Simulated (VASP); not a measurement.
VASP input:

### KPOINTS
```
Automatic mesh
0
Gamma
9 9 9
0 0 0
```

File POSCAR:
```
MnSb
4.3845290
  0.0000000000   0.7071067383   0.7071067383
  0.7071067383   0.0000000000   0.7071067383
  0.7071067383   0.7071067383   0.0000000000
Sb Mn
1 1
direct
  0.2500000000   0.2500000000   0.2500000000
  0.0000000000   0.0000000000   0.0000000000
```

INCAR:
```
SYSTEM=MnSb
PREC=Accurate; ENCUT=400; LREAL=.FALSE.
LASPH=.TRUE.
EDIFF=1E-6; NELM=100; ALGO=Normal
LMAXMIX=4
ISMEAR=1; SIGMA=0.1
GGA=PE
MAGMOM=0.0 4.0
ISPIN=2
ISIF=2
LWAVE=.FALSE.; LCHARG=.FALSE.; LORBIT=10
```

POTCAR, in this order: Sb Mn_pv (PBE.64 set). Program: vasp_std.

Problem. Translate this PBE calculation to the unnamed code.

Solution. One equivalent input (not run):
Unnamed-code input:
```yaml
crystal:
  lattice:
    - [0.0000000, 3.1003300, 3.1003300]
    - [3.1003300, 0.0000000, 3.1003300]
    - [3.1003300, 3.1003300, 0.0000000]
  atoms:
    - { symbol: Sb, position: [0.2500000, 0.2500000, 0.2500000] }
    - { symbol: Mn, position: [0.0000000, 0.0000000, 0.0000000], spin: 4 }
kpoints:
  mp_grid: { grid: [9, 9, 9] }
hamiltonian:
  xc: pbe
  pseudopotentials: { kind: paw }
magnetization: { spin_polarized: true }
scf:
  occupations: { method: methfessel_paxton, width: 0.1 }
  max_iter: 100
output: { forces: true, stress: true, eigenvalues: true }
```
What does not carry over: each code has its own PAW files, so the cut-off isn't converted (ENCUT is set for VASP's; basis.ecutwfc is left out, and the unnamed code then takes the one that its files recommend); the unnamed code stops its SCF on the density residual and VASP on the energy change (EDIFF).

The structure was generated: MnSb was put into the zincblende type (F-43m), which need not be its known phase. The cell was not relaxed at this level.
